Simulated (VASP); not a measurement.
OSZICAR of a VASP run on Mo (bcc):

File OSZICAR:
```
       N       E                     dE             d eps       ncg     rms          rms(c)
DAV:   1     0.118132797292E+03    0.11813E+03   -0.10166E+04 11288   0.173E+03
DAV:   2    -0.965286844653E+01   -0.12779E+03   -0.12351E+03 12201   0.401E+02
DAV:   3    -0.115144272276E+02   -0.18616E+01   -0.18362E+01 13022   0.479E+01
DAV:   4    -0.115202924618E+02   -0.58652E-02   -0.58635E-02 12437   0.304E+00
DAV:   5    -0.115203224121E+02   -0.29950E-04   -0.29950E-04 13097   0.219E-01    0.159E+01
DAV:   6    -0.109785807043E+02    0.54174E+00   -0.94194E-01 12257   0.119E+01    0.464E+00
DAV:   7    -0.108979474174E+02    0.80633E-01   -0.21579E-01 13352   0.535E+00    0.887E-01
DAV:   8    -0.108941420996E+02    0.38053E-02   -0.40868E-03 11870   0.941E-01    0.174E-01
DAV:   9    -0.108942031757E+02   -0.61076E-04   -0.10134E-04 13335   0.143E-01    0.797E-02
DAV:  10    -0.108942128840E+02   -0.97082E-05   -0.12624E-05 12055   0.500E-02    0.880E-03
DAV:  11    -0.108942130689E+02   -0.18493E-06   -0.27790E-07  7735   0.582E-03
   1 F= -.10894213E+02 E0= -.10894228E+02  d E =0.460533E-04
```

Problem. Which electronic solver shows in the log?

Solution. It is blocked Davidson (ALGO = Normal, or the opening steps of other solvers). The INCAR had ALGO = Normal.

Problem. Can the final energy be trusted as converged?

Solution. Self-consistency was reached. It stopped with EDIFF = 1E-6, NELM = 100 (PBE GGA, plane waves, VASP's PBE PAW potentials (set 64)).

The compound is Mo in the bcc structure. The cell was not relaxed at this level, and its lattice is strained from cubic to body-centred orthorhombic. The run is one of a series of settings (ENCUT = 750 against the base run), some of them coarse on purpose.
